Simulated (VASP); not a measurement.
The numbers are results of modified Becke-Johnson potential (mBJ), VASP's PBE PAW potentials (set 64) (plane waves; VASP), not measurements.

A VASP calculation is set up with these files.

### INCAR
```
SYSTEM = BAs
PREC = Accurate; ENCUT = 520; LREAL = F
LASPH = T
EDIFF = 1E-6; NELM = 200; ALGO = Normal
LMAXMIX = 4; LMIXTAU = T
ISMEAR = 0; SIGMA = 0.05
METAGGA = MBJ
ISIF = 0
LWAVE = F; LCHARG = F; LORBIT = 11
```

**KPOINTS**
```
kpoints
0
gamma
 5 7 7
```

### KPOINTS_OPT
```
k-points along high-symmetry lines
15
Line-mode
Reciprocal
  0.000000   0.000000   0.000000 ! GAMMA
  0.500000   0.500000   0.000000 ! S

  0.000000   0.000000   0.000000 ! GAMMA
  0.000000   0.000000   0.500000 ! Z

  0.000000   0.000000   0.000000 ! GAMMA
  0.500000   0.000000   0.000000 ! X

  0.000000   0.000000   0.000000 ! GAMMA
  0.000000   0.500000   0.000000 ! Y

  0.000000   0.000000   0.000000 ! GAMMA
  0.500000   0.000000   0.500000 ! U

  0.000000   0.000000   0.000000 ! GAMMA
  0.000000   0.500000   0.500000 ! T

  0.500000   0.500000   0.000000 ! S
  0.500000   0.500000   0.500000 ! R

  0.000000   0.000000   0.500000 ! Z
  0.500000   0.500000   0.500000 ! R
```

File POSCAR:
```
BAs
4.9163180
  0.9999999355   0.0000000000   0.0000000000
  0.0000000000   0.7082656254   0.0000000000
  0.0000000000   0.0000000000   0.6822132386
B As
2 2
direct
  0.9986489335   0.0000000000   0.0000000000
  0.4986489335   0.5000000000   0.5000000000
  0.2513510665   0.0000000000   0.5000000000
  0.7513510665   0.5000000000   0.0000000000
```

POTCAR, in this order: B As (PBE.64 set). Program: vasp_std. Read from the step before: WAVECAR.

The run wrote:

OSZICAR:
```
       N       E                     dE             d eps       ncg     rms          rms(c)
DAV:   1     0.231174223886E+03    0.23117E+03   -0.22477E+00  1152   0.188E+01    0.163E+00
DAV:   2     0.231022570547E+03   -0.15165E+00   -0.20237E+00  1152   0.140E+01    0.329E+00
DAV:   3     0.230983381912E+03   -0.39189E-01   -0.63605E-02  1480   0.182E+00    0.374E+00
DAV:   4     0.231217800906E+03    0.23442E+00   -0.77669E-03  1312   0.836E-01    0.353E+00
DAV:   5     0.231997705069E+03    0.77990E+00   -0.72316E-02  1228   0.224E+00    0.301E+00
DAV:   6     0.232238248431E+03    0.24054E+00   -0.28505E-02  1220   0.119E+00    0.286E+00
DAV:   7     0.232342550087E+03    0.10430E+00   -0.26447E-03  1336   0.481E-01    0.264E+00
DAV:   8     0.232310286417E+03   -0.32264E-01   -0.68505E-03  1396   0.598E-01    0.220E+00
DAV:   9     0.232320460292E+03    0.10174E-01   -0.81966E-04  1428   0.217E-01    0.198E+00
DAV:  10     0.232348306855E+03    0.27847E-01   -0.34593E-03  1456   0.376E-01    0.151E+00
DAV:  11     0.232374699665E+03    0.26393E-01   -0.63838E-03  1300   0.592E-01    0.747E-01
DAV:  12     0.232382910428E+03    0.82108E-02   -0.76741E-03  1436   0.551E-01    0.136E-01
DAV:  13     0.232376962941E+03   -0.59475E-02   -0.52864E-04  1296   0.210E-01    0.950E-02
DAV:  14     0.232378532290E+03    0.15693E-02   -0.41832E-05  1488   0.661E-02    0.611E-02
DAV:  15     0.232370185920E+03   -0.83464E-02   -0.22493E-05  1348   0.482E-02    0.665E-02
DAV:  16     0.232371892847E+03    0.17069E-02   -0.35433E-05  1368   0.399E-02    0.127E-02
DAV:  17     0.232372856689E+03    0.96384E-03   -0.23736E-06   892   0.157E-02    0.149E-03
DAV:  18     0.232372746633E+03   -0.11006E-03   -0.19328E-07   624   0.457E-03    0.140E-03
DAV:  19     0.232372883983E+03    0.13735E-03   -0.10483E-07   624   0.232E-03    0.178E-03
DAV:  20     0.232372951236E+03    0.67252E-04   -0.15623E-08   600   0.114E-03    0.754E-04
DAV:  21     0.232372899000E+03   -0.52236E-04   -0.62581E-09   600   0.705E-04    0.503E-04
DAV:  22     0.232372824660E+03   -0.74340E-04   -0.38646E-09   592   0.549E-04    0.567E-05
DAV:  23     0.232372820380E+03   -0.42797E-05   -0.91921E-10   600   0.261E-04    0.357E-05
DAV:  24     0.232372820376E+03   -0.40299E-08   -0.19850E-10   592   0.134E-04
   1 F= 0.23237282E+03 E0= 0.23237282E+03  d E =-.109694E-13
       N       E                     dE             ncg
       N       E                     dE             ncg
       N       E                     dE             ncg
```

File OUTCAR:
```
------------------------ aborting loop because EDIFF is reached ----------------------------------------
  volume of cell :       57.42
      direct lattice vectors                 reciprocal lattice vectors
     4.916317683  0.000000000  0.000000000     0.203404268  0.000000000  0.000000000
     0.000000000  3.482059043  0.000000000     0.000000000  0.287186400  0.000000000
     0.000000000  0.000000000  3.353977225     0.000000000  0.000000000  0.298153486
  FREE ENERGIE OF THE ION-ELECTRON SYSTEM (eV)
  ---------------------------------------------------
  free  energy   TOTEN  =       232.3728203760 eV

  energy  without entropy=      232.3728203760  energy(sigma->0) =      232.37282038

     CMBJ =    1.0000

     CMBJA=   -0.0120

     CMBJB=    1.0230

     CMBJE=    0.5000

    CMBJ =    1.2105

 total charge

# of ion       s       p       d       tot
------------------------------------------
    1        0.658   1.095   0.000   1.753
    2        0.658   1.095   0.000   1.753
    3        1.198   1.665   0.091   2.954
    4        1.198   1.665   0.091   2.954
--------------------------------------------------
tot          3.711   5.520   0.183   9.414
```
(Selected blocks of OUTCAR.)

OUTCAR:
```
 val. band max:        5.5352513825   @ k =   0.0000   0.0000   0.0000

 cond. band min:       7.1132119416   @ k =   0.0000   0.4286   0.4286


 Fermi energy:         5.7754300350

 k-point     1 :       0.0000    0.0000    0.0000
  band No.  band energies     occupation
      1      -9.4553      2.00000
      2      -5.5553      2.00000
      3      -3.0113      2.00000
      4       1.4605      2.00000
      5       1.9936      2.00000
      6       5.2013      2.00000
      7       5.2637      2.00000
      8       5.5353      2.00000
      9       7.2043      0.00000
     10       7.9571      0.00000
     11       8.7602      0.00000
     12       8.9685      0.00000

 k-point     2 :       0.2000    0.0000    0.0000
  band No.  band energies     occupation
      1      -9.2508      2.00000
      2      -6.4258      2.00000
      3      -1.8759      2.00000
      4       1.6728      2.00000
      5       2.1987      2.00000
      6       4.2221      2.00000
      7       4.5056      2.00000
      8       4.8710      2.00000
      9       7.1994      0.00000
     10       8.4818      0.00000
     11       8.6758      0.00000
     12       9.7944      0.00000

 k-point     3 :       0.4000    0.0000    0.0000
  band No.  band energies     occupation
      1      -8.6452      2.00000
      2      -7.6688      2.00000
      3       0.1292      2.00000
      4       2.2694      2.00000
      5       2.2984      2.00000
      6       2.8005      2.00000
      7       3.2921      2.00000
      8       3.7462      2.00000
      9       7.4514      0.00000
     10       8.0124      0.00000
     11       9.7306      0.00000
     12      11.1856      0.00000

 k-point     4 :       0.0000    0.1429    0.0000
  band No.  band energies     occupation
      1      -9.2507      2.00000
      2      -5.5511      2.00000
      3      -2.8859      2.00000
      4       0.6468      2.00000
      5       2.1678      2.00000
      6       3.8220      2.00000
...
```

mBJ is a potential without an energy functional, so only the levels count.

The compound is BAs in the zinc blende structure. This cell is a film held at an in-plane strain of +3 % and +3 %.
